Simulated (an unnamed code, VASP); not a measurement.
# Cross-check of TiClO (TiClO monolayer) between VASP and the unnamed code, part 3 of 3

Wanted: the spread between two codes on one cell, functional and k mesh. The cell is taken from a series of runs on this material, whose earlier steps may have relaxed, scaled, displaced or heated it; both programs get it as it stands.

VASP 6.6.1 and the unnamed code.

So far: The structure; the unnamed code: single point, PBEsol, DFT+U, pair 1; VASP: single point, PBEsol, DFT+U, pair 1; Side by side; the unnamed code: single point, PBEsol, DFT+U, pair 2.

### Step 6. VASP: single point, PBEsol, DFT+U, pair 2

Level of this step: PBEsol, DFT+U (Ti d 2.1 eV), spin-polarised from an antiferromagnetic start; plane waves and PAW (Ti_sv, Cl, O) (VASP).

The same cell, functional, mesh and smearing now go to VASP, with its own data sets.

INCAR reads:

```
SYSTEM = TiClO
PREC = Accurate
ENCUT = 520
EDIFF = 1E-06
NELM = 200
ISMEAR = -1
SIGMA = 0.04
LREAL = .FALSE.
ALGO = Normal
GGA = PS
NBANDS = 68
ISPIN = 2
MAGMOM = 0.65 -0.65 0.65 -0.65 0 -0 0 -0 -0.03 0.03 -0.03 0.03
LDAU = .TRUE.
LDAUTYPE = 2
LDAUL = 2 -1 -1
LDAUU = 2.1 0 0
LDAUJ = 0 0 0
LDAUPRINT = 1
LASPH = .TRUE.
LMAXMIX = 4
LORBIT = 11
LWAVE = .FALSE.
LCHARG = .FALSE.
ISIF = 2
GGA_COMPAT = .FALSE.
KPAR = 2
```

POSCAR reads:

```
TiClO
1.0
    7.1656000000      0.0000000000      0.0000000000
    0.0000000000      3.7900000000      0.0000000000
    0.0000000000      0.0000000000     20.1392000000
Ti Cl O
4 4 4
Direct
    0.0000000000      0.5000000000      0.5486440000
    0.5000000000      0.5000000000      0.5486440000
    0.2500000000      0.0000000000      0.4513560000
    0.7500000000      0.0000000000      0.4513560000
    0.2500000000      0.5000000000      0.6275920000
    0.7500000000      0.5000000000      0.6275920000
    0.0000000000      0.0000000000      0.3724080000
    0.5000000000      0.0000000000      0.3724080000
    0.2500000000      0.5000000000      0.4740830000
    0.7500000000      0.5000000000      0.4740830000
    0.0000000000      0.0000000000      0.5259170000
    0.5000000000      0.0000000000      0.5259170000
```

KPOINTS reads:

```
Automatic mesh
0
Gamma
4 7 1
0 0 0
```

PAW data sets: Ti_sv, Cl and O (PBE family, release 64).

Command:

```bash
> mpirun -np 2 vasp_std
```

Numbers of over 12 decimals in the logs are rounded to 6 here.

What it wrote:

```text
[banner, memory and clock lines left out]
running    2 mpi-ranks, on    1 nodes
[...]
[... a notice as in an earlier step ...]

 LDA part: xc-table for (Slater+PW92), standard interpolation
 POSCAR, INCAR and KPOINTS ok, starting setup
[...]
entering main loop
       N       E                     dE             d eps       ncg     rms          rms(c)
DAV:   1     0.119252339407E+04    0.11925E+04   -0.46743E+04  3696   0.130E+03
DAV:   2     0.859458108391E+02   -0.11066E+04   -0.10739E+04  4200   0.377E+02
DAV:   3    -0.854321262269E+02   -0.17138E+03   -0.16972E+03  4356   0.151E+02
DAV:   4    -0.100655488404E+03   -0.15223E+02   -0.15145E+02  5296   0.431E+01
[...]
DAV:  26    -0.848392527174E+02   -0.47763E-05   -0.16653E-07  2248   0.738E-04    0.132E-04
DAV:  27    -0.848392548708E+02   -0.21535E-05   -0.13429E-07  2296   0.625E-04    0.140E-04
DAV:  28    -0.848392552801E+02   -0.40923E-06   -0.45024E-08  2056   0.453E-04
   1 F= -.84839255E+02 E0= -.84839254E+02  d E =-.213612E-05  mag=     0.0000
```

OUTCAR, selected parts (step 6):

```text
  Total       -6.3236632     -1.3959077     -0.5386582      0.0000000      0.0000000     -0.0099405
  in kB      -18.5244503     -4.0891525     -1.5779378      0.0000000      0.0000000     -0.0291196
  external PRESSURE =      -8.0638469 kB  Pullay stress =       0.0000000 kB

 POSITION                                       TOTAL-FORCE (eV/Angst)
 -----------------------------------------------------------------------------------
      0.00000      1.89500     11.04925        -0.016230      0.000000     -0.727389
      3.58280      1.89500     11.04925        -0.016230      0.000000     -0.727389
      1.79140      0.00000      9.08995         0.016230     -0.000000      0.727389
      5.37420      0.00000      9.08995         0.016230     -0.000000      0.727389
      1.79140      1.89500     12.63920         0.002713      0.000000      0.359725
      5.37420      1.89500     12.63920         0.002713      0.000000      0.359725
      0.00000      0.00000      7.50000        -0.002713     -0.000000     -0.359725
      3.58280      0.00000      7.50000        -0.002713     -0.000000     -0.359725
      1.79140      1.89500      9.54765        -0.012283     -0.000000      0.581301
      5.37420      1.89500      9.54765        -0.012283     -0.000000      0.581301
      0.00000      0.00000     10.59155         0.012283     -0.000000     -0.581301
      3.58280      0.00000     10.59155         0.012283     -0.000000     -0.581301
 -----------------------------------------------------------------------------------
    total drift:                                0.000000      0.000000      0.000000

  FREE ENERGIE OF THE ION-ELECTRON SYSTEM (eV)
  ---------------------------------------------------
  free  energy   TOTEN  =       -84.8392552801 eV

  energy  without entropy=      -84.8392531439  energy(sigma->0) =      -84.83925421

 magnetization (x)
# of ion       s       p       d       tot
------------------------------------------
    1        0.004   0.005   0.849   0.858
    2       -0.004  -0.005  -0.849  -0.858
    3        0.004   0.005   0.849   0.858
    4       -0.004  -0.005  -0.849  -0.858
    5        0.000   0.000   0.000   0.000
    6       -0.000  -0.000   0.000  -0.000
    7        0.000   0.000   0.000   0.000
    8       -0.000  -0.000   0.000  -0.000
    9       -0.001  -0.024   0.000  -0.025
   10        0.001   0.024   0.000   0.025
   11       -0.001  -0.024   0.000  -0.025
   12        0.001   0.024   0.000   0.025
--------------------------------------------------
tot          0.000   0.000   0.000   0.000

[... 1 part as in an earlier step ...]

[... 2 further parts left out ...]
[key lines of the parts left out:]
E-fermi :  -1.3164
```

### Step 7. Side by side

The two programs side by side:

| quantity | unnamed code | VASP | difference |
| --- | --- | --- | --- |
| moment on Ti1 (μB) | 0.66 | 0.86 | -0.20 |
| moment on Ti2 (μB) | -0.66 | -0.86 | +0.20 |
| moment on Ti3 (μB) | 0.66 | 0.86 | -0.20 |
| moment on Ti4 (μB) | -0.66 | -0.86 | +0.20 |

Where the cell holds vacuum, a pressure given here is an average over it and none of the material.

### Step 8. The unnamed code: single point, PBEsol, DFT+U, pair 3

With cell and atoms fixed, the geometry can't cause a difference; cores, projectors, grids and the points listed under the comparison can.

The cell is taken from a series of runs on this material, whose earlier steps may have relaxed, scaled, displaced or heated it; both programs get it as it stands.

input.yaml reads:

```yaml
crystal:
  lattice:
    - [7.1656, 0.0, 0.0]
    - [0.0, 3.79, 0.0]
    - [0.0, 0.0, 20.1392]
  atoms:
    - { symbol: Ti, position: [0.0, 0.5, 0.548644], spin: 1.0 }
    - { symbol: Ti, position: [0.5, 0.5, 0.548644], spin: 1.0 }
    - { symbol: Ti, position: [0.25, 0.0, 0.451356], spin: 1.0 }
    - { symbol: Ti, position: [0.75, 0.0, 0.451356], spin: -1.0 }
    - { symbol: Cl, position: [0.25, 0.5, 0.627592] }
    - { symbol: Cl, position: [0.75, 0.5, 0.627592] }
    - { symbol: O, position: [0.25, 0.5, 0.474083] }
    - { symbol: O, position: [0.75, 0.5, 0.474083] }
    - { symbol: O, position: [0.0, 0.0, 0.525917] }
    - { symbol: O, position: [0.5, 0.0, 0.525917] }
    - { symbol: Cl, position: [0.0, 0.0, 0.372408] }
    - { symbol: Cl, position: [0.5, 0.0, 0.372408] }
magnetization:
  spin_polarized: true
kpoints:
  mp_grid: { grid: [4, 7, 1] }
hamiltonian:
  xc: pbesol
  hubbard:
    sites:
      - { species: Ti, l: d, u_eff: 2.1 }
      - { site: 0, l: d, u_eff: 2.1, starting_ns: [{ spin: up, occupation_matrix: ti1_major }, { spin: down, occupation_matrix: ti1_minor }] }
      - { site: 1, l: d, u_eff: 2.1, starting_ns: [{ spin: up, occupation_matrix: ti1_major }, { spin: down, occupation_matrix: ti1_minor }] }
      - { site: 2, l: d, u_eff: 2.1, starting_ns: [{ spin: up, occupation_matrix: ti2_major }, { spin: down, occupation_matrix: ti2_minor }] }
      - { site: 3, l: d, u_eff: 2.1, starting_ns: [{ spin: up, occupation_matrix: ti2_minor }, { spin: down, occupation_matrix: ti2_major }] }
    projectors: ortho-atomic
    occupation_matrices:
      ti1_major:
        matrix:
          - [0.848, 0.0, 0.0, -0.28, 0.0]
          - [0.0, 0.199, 0.0, 0.0, 0.0]
          - [0.0, 0.0, 0.142, 0.0, 0.0]
          - [-0.28, 0.0, 0.0, 0.397, 0.0]
          - [0.0, 0.0, 0.0, 0.0, 0.127]
      ti1_minor:
        matrix:
          - [0.086, 0.0, 0.0, 0.067, 0.0]
          - [0.0, 0.179, 0.0, 0.0, 0.0]
          - [0.0, 0.0, 0.121, 0.0, 0.0]
          - [0.067, 0.0, 0.0, 0.199, 0.0]
          - [0.0, 0.0, 0.0, 0.0, 0.112]
      ti2_major:
        matrix:
          - [0.848, 0.0, 0.0, -0.28, 0.0]
          - [0.0, 0.199, 0.0, 0.0, 0.0]
          - [0.0, 0.0, 0.142, 0.0, 0.0]
          - [-0.28, 0.0, 0.0, 0.397, 0.0]
          - [0.0, 0.0, 0.0, 0.0, 0.127]
      ti2_minor:
        matrix:
          - [0.086, 0.0, 0.0, 0.067, 0.0]
          - [0.0, 0.179, 0.0, 0.0, 0.0]
          - [0.0, 0.0, 0.121, 0.0, 0.0]
          - [0.067, 0.0, 0.0, 0.199, 0.0]
          - [0.0, 0.0, 0.0, 0.0, 0.112]
scf:
  occupations: { method: fermi_dirac, width: 0.04 }
output:
  eigenvalues: true
```

Command:

```bash
> dft run input.yaml --threads 4 --pin off --max-ram 8192MiB --backend cpu --events-out ev --progress --plain --runs-dir out
```

What it wrote:

```text
[...]
Crystal: 12 atoms, lattice volume = 546.933 Å³
Basis set: ecut = 420 eV, 10729 PW (Γ)
Bands: 64, of which v1, the nominal top of the filled ones, is band 50 counted from 1 (49 counted from 0)
Symmetry: 4 space group operations
[...]
k-points: 12 of 28
[...]
Starting moments: Σ|m| = 4 μB on 4 of 12 sites
[...]
k-point 1 ↑: bands = [... 46 lower, -3.5923, -3.5616, -1.5149, -1.3235, -1.1483, 0.3944, 0.6111, 0.6744, ... 10 higher]
  k-point 2 ↑: bands = [... 46 lower, -3.7411, -3.4469, -1.5703, -1.3706, -1.1665, 0.6728, 0.7914, 1.0270, ... 10 higher]
  k-point 11 ↓: bands = [... 46 lower, -3.8621, -3.8548, -1.2696, 1.0615, 1.3783, 1.4662, 1.5447, 1.5972, ... 10 higher]
Occupation matrices written to <dir>
[key lines of the parts left out:]
SCF converged after 16 iterations
Magnetization: 2.0000 μB (51.0000 up, 49.0000 down)
Free energy (F): -16393.767081 eV
Fermi energy:    -0.484709 eV
```

Elapsed: 39 s, on 4 threads of Arm Neoverse V1, shared host; peak memory 1.5 GiB.

### Step 9. VASP: single point, PBEsol, DFT+U, pair 3

The same cell, functional, mesh and smearing now go to VASP, with its own data sets.

INCAR, as its differences from that of step 6:

```diff
@@ -10,5 +10,5 @@
 GGA = PS
-NBANDS = 68
+NBANDS = 69
 ISPIN = 2
-MAGMOM = 0.65 -0.65 0.65 -0.65 0 -0 0 -0 -0.03 0.03 -0.03 0.03
+MAGMOM = 0.68 0.68 0.66 -0.65 -0 -0 -0 -0 -0.02 0.03 -0.03 -0.03
 LDAU = .TRUE.
```

POSCAR is that of step 6.

KPOINTS is that of step 6.

Command:

```bash
> mpirun -np 2 vasp_std
```

What it wrote:

```text
[... set-up lines as in an earlier step ...]
 entering main loop
       N       E                     dE             d eps       ncg     rms          rms(c)
DAV:   1     0.118471411430E+04    0.11847E+04   -0.46361E+04  3800   0.127E+03
DAV:   2     0.843731571768E+02   -0.11003E+04   -0.10655E+04  4216   0.373E+02
DAV:   3    -0.856501432785E+02   -0.17002E+03   -0.16822E+03  4423   0.149E+02
DAV:   4    -0.100683026044E+03   -0.15033E+02   -0.14958E+02  5352   0.424E+01
[...]
DAV:  28    -0.848268262975E+02   -0.23537E-05   -0.97524E-08  2411   0.638E-04    0.115E-04
DAV:  29    -0.848268273949E+02   -0.10974E-05   -0.57230E-08  2342   0.476E-04    0.797E-05
DAV:  30    -0.848268278117E+02   -0.41682E-06   -0.30787E-08  2282   0.364E-04
   1 F= -.84826828E+02 E0= -.84826825E+02  d E =-.526820E-05  mag=     2.0000
```

OUTCAR, selected parts (step 9):

```text
  Total       -5.6304887     -1.3196275     -0.9443013      0.0000000      0.0000000      0.0000000
  in kB      -16.4938746     -3.8656982     -2.7662231      0.0000000      0.0000000      0.0000000
  external PRESSURE =      -7.7085986 kB  Pullay stress =       0.0000000 kB

 POSITION                                       TOTAL-FORCE (eV/Angst)
 -----------------------------------------------------------------------------------
      0.00000      1.89500     11.04925        -0.015685      0.000000     -0.676672
      3.58280      1.89500     11.04925         0.015685      0.000000     -0.676672
      1.79140      0.00000      9.08995        -0.000000      0.000000      0.733283
      5.37420      0.00000      9.08995        -0.000000      0.000000      0.743952
      1.79140      1.89500     12.63920        -0.000000      0.000000      0.267972
      5.37420      1.89500     12.63920        -0.000000      0.000000      0.277563
      0.00000      0.00000      7.50000        -0.000243      0.000000     -0.362095
      3.58280      0.00000      7.50000         0.000243      0.000000     -0.362095
      1.79140      1.89500      9.54765        -0.000000      0.000000      0.634575
      5.37420      1.89500      9.54765        -0.000000      0.000000      0.602228
      0.00000      0.00000     10.59155         0.008912      0.000000     -0.591020
      3.58280      0.00000     10.59155        -0.008912      0.000000     -0.591020
 -----------------------------------------------------------------------------------
    total drift:                                0.000000      0.000000      0.000035

  FREE ENERGIE OF THE ION-ELECTRON SYSTEM (eV)
  ---------------------------------------------------
  free  energy   TOTEN  =       -84.8268278117 eV

  energy  without entropy=      -84.8268225435  energy(sigma->0) =      -84.82682518

 magnetization (x)
# of ion       s       p       d       tot
------------------------------------------
    1        0.009   0.007   0.879   0.895
    2        0.009   0.007   0.879   0.895
    3        0.004   0.005   0.853   0.862
    4       -0.004  -0.005  -0.845  -0.854
    5       -0.000  -0.009   0.000  -0.010
    6       -0.000  -0.010   0.000  -0.011
    7       -0.000  -0.000   0.000  -0.000
    8       -0.000  -0.000   0.000  -0.000
    9       -0.001  -0.021   0.000  -0.023
   10        0.001   0.026   0.000   0.027
   11       -0.001  -0.026   0.000  -0.027
   12       -0.001  -0.026   0.000  -0.027
--------------------------------------------------
tot          0.015  -0.055   1.766   1.726

[... 1 part as in an earlier step ...]

[... 2 further parts left out ...]
[key lines of the parts left out:]
E-fermi :  -1.3061
```

### Step 10. Side by side

The two programs side by side:

| quantity | unnamed code | VASP | difference |
| --- | --- | --- | --- |
| total moment (μB) | 2.00 | 2.00 | 0.00 |
| moment on Ti1 (μB) | 0.68 | 0.90 | -0.22 |
| moment on Ti2 (μB) | 0.68 | 0.90 | -0.22 |
| moment on Ti3 (μB) | 0.66 | 0.86 | -0.20 |
| moment on Ti4 (μB) | -0.65 | -0.85 | +0.20 |

Where the cell holds vacuum, a pressure given here is an average over it and none of the material.

### Step 11. Outcome

| Property | Result |
| --- | --- |
| difference in total moment (single point, PBEsol, DFT+U, pair 1) | 0 μB |
| difference in moment on Ti1 (single point, PBEsol, DFT+U, pair 2) | -0.20 μB |
| difference in total moment (single point, PBEsol, DFT+U, pair 3) | 0 μB |

In words: The difference in total moment is 0 μB (single point, PBEsol, DFT+U, pair 1). Pairs 1 and 2 hold one cell, so they aren't independent. How closely two codes agree says nothing of how well the functional describes the real material.

[Lines on the potential files, build, host, timing and source positions are cut from VASP's logs without a mark.]

[Logs are printed without paths, hosts, clocks, repeated set-up lines and the standing remarks that a program may print on its own settings, such as how far it seeks lower states.]

[Hosts, paths, dates, database ids (printed as entryN), source tags and the programs' standing remarks are cut or masked in the printed files.]

[VASP runs that did not converge can be left out without a line of their own.]
